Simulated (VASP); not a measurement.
# KLiH2 (alpha-NaFeO2 type (invented)) (R-3m) in VASP: further runs

The runs below take KLiH2 (alpha-NaFeO2 type (invented)) through single point, relaxation of the atoms, with LDA.

Program: VASP 6.6.1. These are calculated values, not measurements. Logs are shortened: lines on timing, memory, paths and dates and some standing lists are left out, and cuts for length are marked.

### 1 The cell of the first run

It takes space group R-3m (No. 166, trigonal). The conventional cell has a = 3.313 Å, b = 3.313 Å, c = 16.878 Å, α = 90.00°, β = 90.00°, γ = 120.00°. Within 2.9 Å of Li (site symmetry -3m) lie 6 H at 2.19 Å. K (site symmetry -3m) has 6 H at 2.59 Å and 6 K at 3.31 Å within 3.4 Å. H (site symmetry 3m) has 3 Li at 2.19 Å and 3 K at 2.59 Å and 3 H at 2.87 Å within 2.9 Å.

### 2 Single point, LDA (strain zz of -0.005, then relaxed in part)

INCAR

```
SYSTEM = KLiH2
PREC = Accurate ; ENCUT = 520
EDIFF = 1E-6 ; ISMEAR = 0
SIGMA = 0.01 ; LREAL = .False.
LASPH = .True. ; NELM = 100
ALGO = Normal ; ISIF = 2
LWAVE = .False. ; LCHARG = .False.
NBANDS = 15
```

KPOINTS

```
Automatic mesh
0
Gamma
  6 6 6
  0 0 0
```

POSCAR

```
KLiH2
1.0
    1.6565094900      0.9563862000      5.6261123218
   -1.6565094900      0.9563862000      5.6261123218
    0.0000000000     -1.9127724000      5.6261123218
Li K H
1 1 2
Direct
    0.0000000000      0.0000000000      0.0000000000
    0.5000000000      0.5000000000      0.5000000000
    0.2699094680      0.2699094680      0.2699094680
    0.7300905320      0.7300905320      0.7300905320
```

Potentials or basis: VASP PAW LDA potentials, release 64 (Li_sv, K_sv, H).

The run is started by

```console
$ cat potpaw_LDA.64/Li_sv/POTCAR potpaw_LDA.64/K_sv/POTCAR potpaw_LDA.64/H/POTCAR > POTCAR
$ mpirun -np 1 vasp_std > vasp.out
```

OUTCAR:

```text
SYSTEM = KLiH2
   PREC = Accurate
   ENCUT = 520
   EDIFF = 1E-6
   ISMEAR = 0
   LREAL = .False.
   LASPH = .True.
   NELM = 100
   ISIF = 2

 ion  position               nearest neighbor table
   1  0.000  0.000  0.000-
   2  0.500  0.500  0.500-
   3  0.270  0.270  0.270-
   4  0.730  0.730  0.730-

  LATTYP: Found a trigonal (rhomboedric) cell.
 ALAT       =     5.9423764700
 COS(alpha) =     0.8445833558

  Lattice vectors:

 A1 = (   1.6565094900,   0.9563862000,   5.6261123218)
 A2 = (  -1.6565094900,   0.9563862000,   5.6261123218)
 A3 = (   0.0000000000,  -1.9127724000,   5.6261123218)

Analysis of symmetry for initial positions (statically):
=====================================================================
 Subroutine PRICEL returns:
 Original cell was already a primitive cell.

 Routine SETGRP: Setting up the symmetry group for a
 trigonal (rhombohedral) supercell.

 Subroutine GETGRP returns: Found 12 space group operations
 (whereof 12 operations were pure point group operations)
 out of a pool of 12 trial point group operations.

The static configuration has the point symmetry D_3d.

Analysis of symmetry for dynamics (positions and initial velocities):
=====================================================================
 Subroutine PRICEL returns:
 Original cell was already a primitive cell.

 Routine SETGRP: Setting up the symmetry group for a
 trigonal (rhombohedral) supercell.

 Subroutine GETGRP returns: Found 12 space group operations
 (whereof 12 operations were pure point group operations)
 out of a pool of 12 trial point group operations.

The dynamic configuration has the point symmetry D_3d.

 Subroutine INISYM returns: Found 12 space group operations
 (whereof 12 operations are pure point group operations),
 and found     1 'primitive' translations

----------------------------------------------------------------------------------------

                                     Primitive cell

  volume of cell :      53.4794

  direct lattice vectors                    reciprocal lattice vectors
     1.656509490  0.956386200  5.626112322     0.301839502  0.174267118  0.059247543
    -1.656509490  0.956386200  5.626112322    -0.301839502  0.174267118  0.059247543
     0.000000000 -1.912772400  5.626112322     0.000000000 -0.348534236  0.059247543

  length of vectors
     5.942376470  5.942376470  5.942376470     0.353534135  0.353534135  0.353534135

  position of ions in fractional coordinates (direct lattice)
     0.000000000  0.000000000  0.000000000
     0.500000000  0.500000000  0.500000000
     0.269909468  0.269909468  0.269909468
     0.730090532  0.730090532  0.730090532

  ion indices of the primitive-cell ions
   primitive index   ion index
                 1           1
                 2           2
                 3           3
                 4           4

----------------------------------------------------------------------------------------

 KPOINTS: Automatic mesh

Automatic generation of k-mesh.
 Grid dimensions read from file:
 generate k-points for:    6    6    6

 Generating k-lattice:

  Cartesian coordinates                     Fractional coordinates (reciprocal lattice)
     0.050306584  0.029044520  0.009874591     0.166666667  0.000000000 -0.000000000
    -0.050306584  0.029044520  0.009874591     0.000000000  0.166666667 -0.000000000
     0.000000000 -0.058089039  0.009874591    -0.000000000 -0.000000000  0.166666667

  Length of vectors
     0.058922356  0.058922356  0.058922356

  Shift w.r.t. Gamma in fractional coordinates (k-lattice)
     0.000000000  0.000000000  0.000000000

 Subroutine IBZKPT returns following result:
 ===========================================

 Found     32 irreducible k-points:

 Following reciprocal coordinates:
            Coordinates               Weight
  0.000000  0.000000  0.000000      1.000000
  0.166667  0.000000  0.000000      6.000000
  0.333333 -0.000000  0.000000      6.000000
  0.500000 -0.000000  0.000000      3.000000
  0.166667  0.166667  0.000000      6.000000
  0.333333  0.166667  0.000000     12.000000
[... 16 lines left out ...]
  0.500000  0.500000  0.166667      6.000000
 -0.333333  0.500000  0.166667     12.000000
 [... further k-points ...]
   k-points           NKPTS =     32   k-points in BZ     NKDIM =     32   number of bands    NBANDS=     15
   number of dos      NEDOS =    301   number of ions     NIONS =      4
   total plane-waves  NPLWV = 110592
   dimension x,y,z NGX =    48 NGY =   48 NGZ =   48
   dimension x,y,z NGXF=    96 NGYF=   96 NGZF=   96
   ions per type =               1   1   2
   NGX,Y,Z   is equivalent  to a cutoff of  13.43, 13.43, 13.43 a.u.
   NGXF,Y,Z  is equivalent  to a cutoff of  26.86, 26.86, 26.86 a.u.
 SYSTEM =  KLiH2
   PREC   = accura    normal or accurate (medium, high low for compatibility)
   ISTART =      0    job   : 0-new  1-cont  2-samecut
   ICHARG =      2    charge: 1-file 2-atom 10-const
   ISPIN  =      1    spin polarized calculation?
   LNONCOLLINEAR =      F non collinear calculations
   LSORBIT =      F    spin-orbit coupling
   LASPH  =      T    aspherical Exc in radial PAW
   ENCUT  =  520.0 eV  38.22 Ry    6.18 a.u.  11.05 11.05 11.05*2*pi/ulx,y,z
   NELM   =    100;   NELMIN=  2; NELMDL= -5     # of ELM steps
   EDIFF  = 0.1E-05   stopping-criterion for ELM
   LREAL  =      F    real-space projection
[... 7 lines left out ...]
   TEBEG  =    0.0;   TEEND  =   0.0 temperature during run
   PSTRESS=    0.0 pullay stress
   NELECT =      14.0000    total number of electrons
   NUPDOWN=      -1.0000    fix difference up-down
   EMIN   =  10.00;   EMAX   =-10.00  energy-range for DOS
   EFERMI =   0.00;   METHOD = LEGACY
   ISMEAR =     0;   SIGMA  =   0.01  broadening in eV -4-tet -1-fermi 0-gaus
   EFERMI_NEDOS =   21; number of points for ismear=-14 and -15
   IALGO  =     38    algorithm
   IMIX   =      4    mixing-type and parameters
     AMIX     =   0.40;   BMIX     =  1.00
     AMIX_MAG =   1.60;   BMIX_MAG =  1.00
  volume/ion in A,a.u.               =      13.37        90.22
  Fermi-wavevector in a.u.,A,eV,Ry     =   1.047262  1.979038 14.922286  1.096757
  Thomas-Fermi vector in A             =   2.182134
   LORBIT       =      0    0 simple, 1 ext, 2 COOP (PROOUT), +10 PAW based schemes
   GGA     = CA    functional components
   LHFCALC =     F    Hartree Fock is set to
   AEXX    =    0.0000 exact exchange contribution
   IVDW    =     0    specifies the selected vdW correction
   LEPSILON=     F    determine dielectric tensor
   LRPA    =     F    only Hartree local field effects (RPA)
 non-spin polarized calculation
 Gauss-broadening in eV      SIGMA  =   0.01
  energy-cutoff  :      520.00
  volume of cell :       53.48
 maximum number of plane-waves:      1452
 NGX is ok and might be reduce to    48
   NGX = 23   NGY = 23   NGZ = 23

 number of electron      14.0000001 magnetization

 Free energy of the ion-electron system (eV)
  ---------------------------------------------------
  ext. energy  EPLUGINS =         0.00000000
  ---------------------------------------------------
  free energy    TOTEN  =       -11.07074428 eV

  energy without entropy =      -11.07074428  energy(sigma->0) =      -11.07074428

 E-fermi :  -0.2475     XC(G=0):  -8.5795

 val. band max:       -0.4379450848   @ k =   0.5000  -0.0000   0.0000
 cond. band min:       2.3716630056   @ k =   0.0000   0.0000   0.0000
 fundamental gap:      2.8096080904
 Fermi energy:        -0.2474897191

 k-point     1 :       0.0000    0.0000    0.0000
  band No.  band energies     occupation
      1     -44.0798      2.00000
      2     -29.8341      2.00000
      3     -13.5571      2.00000
      4     -13.0331      2.00000
      5     -13.0331      2.00000
      6      -4.2447      2.00000
      7      -1.2108      2.00000
      8       2.3717      0.00000
      9       6.9667      0.00000
     10       6.9667      0.00000
     11       9.1518      0.00000
     12       9.4189      0.00000
     13       9.4189      0.00000
     14       9.7925      0.00000
     15      11.2659      0.00000

 k-point     2 :       0.1667    0.0000    0.0000
  band No.  band energies     occupation
      1     -44.0784      2.00000
      2     -29.7853      2.00000
      3     -13.4863      2.00000
      4     -13.3642      2.00000
      5     -13.0995      2.00000
      6      -3.8021      2.00000
      7      -1.1442      2.00000
      8       3.0700      0.00000
      9       5.6235      0.00000
     10       7.6486      0.00000
     11       8.0638      0.00000
     12       8.6587      0.00000
     13       8.9671      0.00000
     14       9.2753      0.00000
     15      10.6240      0.00000

 k-point     3 :       0.3333   -0.0000    0.0000
  band No.  band energies     occupation
      1     -44.0756      2.00000
      2     -29.6854      2.00000
      3     -13.9690      2.00000
      4     -13.3405      2.00000
      5     -13.2286      2.00000
      6      -2.8067      2.00000
      7      -0.8664      2.00000
      8       3.4795      0.00000
      9       4.5278      0.00000
     10       5.9299      0.00000
     11       7.4383      0.00000
     12       7.5964      0.00000
     13       8.8861      0.00000
     14       9.5215      0.00000
     15      11.2306      0.00000
[... 343 lines left out ...]
 k-point    23 :       0.5000    0.5000    0.1667
  band No.  band energies     occupation
      1     -44.0756      2.00000
      2     -29.6853      2.00000
      3     -13.9694      2.00000
      4     -13.3486      2.00000
      5     -13.2289      2.00000
      6      -2.4900      2.00000
      7      -1.2091      2.00000
      8       3.3624      0.00000
      9       4.5621      0.00000
     10       5.8533      0.00000
     11       7.5319      0.00000
     12       8.3758      0.00000
     13       8.8709      0.00000
     14       9.3501      0.00000
     15      10.4046      0.00000

 k-point    24 :      -0.3333    0.5000    0.1667
  band No.  band energies     occupation
      1     -44.0742      2.00000
      2     -29.6344      2.00000
      3     -14.0996      2.00000
      4     -13.4691      2.00000
      5     -13.2719      2.00000
      6      -1.9308      2.00000
      7      -0.7949      2.00000
      8       3.0833      0.00000
      9       4.2034      0.00000
     10       5.5474      0.00000
     11       6.0595      0.00000
     12       7.3186      0.00000
     13       8.8212      0.00000
     14       9.9142      0.00000
     15      11.3442      0.00000

 [... further k-points ...]
[... 5 lines left out ...]
  --------------------------------------------------------------------------------------
  -------------------------------------------------------------------------------------
  Total        0.0333992      0.0333992      0.1394830     -0.0000000      0.0000000      0.0000000
  in kB        1.0005978      1.0005978      4.1787375     -0.0000000      0.0000000      0.0000000
  external PRESSURE =       2.0599777 kB  Pullay stress =       0.0000000 kB

 VOLUME and BASIS-vectors are now :
 -----------------------------------------------------------------------------
  energy-cutoff  :      520.00
  volume of cell :       53.48
      direct lattice vectors                 reciprocal lattice vectors
     1.656509490  0.956386200  5.626112322     0.301839502  0.174267118  0.059247543
    -1.656509490  0.956386200  5.626112322    -0.301839502  0.174267118  0.059247543
     0.000000000 -1.912772400  5.626112322     0.000000000 -0.348534236  0.059247543

 POSITION                                       TOTAL-FORCE (eV/Angst)
 -----------------------------------------------------------------------------------
      0.00000      0.00000      0.00000         0.000000     -0.000000     -0.000000
      0.00000      0.00000      8.43917        -0.000000     -0.000000     -0.000000
      0.00000      0.00000      4.55562         0.000000     -0.000000      0.008604
      0.00000      0.00000     12.32271         0.000000      0.000000     -0.008604
 -----------------------------------------------------------------------------------
    total drift:                                0.000000      0.000000     -0.000000

  FREE ENERGIE OF THE ION-ELECTRON SYSTEM (eV)
  ---------------------------------------------------
  free  energy   TOTEN  =       -11.0707442824 eV

  energy  without entropy=      -11.0707442824  energy(sigma->0) =      -11.07074428
```

Wall time 56 s (1 thread of Intel Xeon Platinum 8488C (Sapphire Rapids), shared host); peak memory 0.24 GiB.

What came out:

```yaml
Free_energy: -11.0707 eV
Largest_force: 0.009 eV/Å
Band_gap_on_the_k_mesh: 2.81 eV, indirect (least direct gap 2.99 eV)
```

Forces on the atoms (eV/Å):
```
Li   0.000  0.000  0.000
K    0.000  0.000  0.000
H    0.000  0.000  0.009
H    0.000  0.000 -0.009
```

Caveat: the cell differs from its parent crystal (strain zz of -0.005, then relaxed in part); the cutoff is under 1.25 times the usual one of these potentials, so pressure, stress and relaxed cells hold a basis-set (Pulay) error. A k mesh can miss the band edges.

### 3 Single point, LDA

This run uses another cell than the first one, of 13.44 Å³/atom, 1.005 times its volume.

INCAR

```
SYSTEM = KLiH2
  PREC = Accurate
  ENCUT = 520
  EDIFF = 1E-6
  ISMEAR = 0
  SIGMA = 0.01
  LREAL = .FALSE.
  LASPH = .TRUE.
  NELM = 80
  ALGO = Normal
  ISIF = 2
  LWAVE = .FALSE.
  LCHARG = .TRUE.
  GGA = CA
  LELF = .TRUE.
  LVHAR = .TRUE.
  NBANDS = 15
```

KPOINTS

```
Automatic mesh
0
G
  9 9 9
  0 0 0
```

POSCAR

```
KLiH2
1.0
    1.6565094900      0.9563862000      5.6543842430
   -1.6565094900      0.9563862000      5.6543842430
    0.0000000000     -1.9127724000      5.6543842430
Li K H
1 1 2
Direct
    0.0000000000      0.0000000000      0.0000000000
    0.5000000000      0.5000000000      0.5000000000
    0.2697434210      0.2697434210      0.2697434210
    0.7302565790      0.7302565790      0.7302565790
```

Potentials or basis: VASP PAW LDA potentials, release 64 (Li_sv, K_sv, H).

The run is started by

```console
$ cat potpaw_LDA.64/Li_sv/POTCAR potpaw_LDA.64/K_sv/POTCAR potpaw_LDA.64/H/POTCAR > POTCAR
$ mpirun -np 1 vasp_std > vasp.out
```

It took 2.5 min on 1 thread of Intel Xeon Platinum 8488C (Sapphire Rapids), shared host; peak memory 0.28 GiB.

It converged, with:

```yaml
Free_energy: -11.0715 eV
Largest_force: 0.009 eV/Å
Band_gap_on_the_k_mesh: 2.82 eV, indirect (least direct gap 3.07 eV)
```

Forces on the atoms (eV/Å):
```
Li   0.000  0.000  0.000
K    0.000  0.000  0.000
H    0.000  0.000  0.009
H    0.000  0.000 -0.009
```

Levels at points of the mesh, in eV from the valence-band top:
| k point | band 5 | band 6 | band 7 | band 8 | band 9 | band 10 |
| --- | --- | --- | --- | --- | --- | --- |
| (0.00, 0.00, 0.00) | -12.57 | -3.76 | -0.77 | 2.82 | 7.43 | 7.43 |

Caveat: the cutoff is under 1.25 times the usual one of these potentials, so pressure, stress and relaxed cells hold a basis-set (Pulay) error.

(Continued in part 2 of 2.)
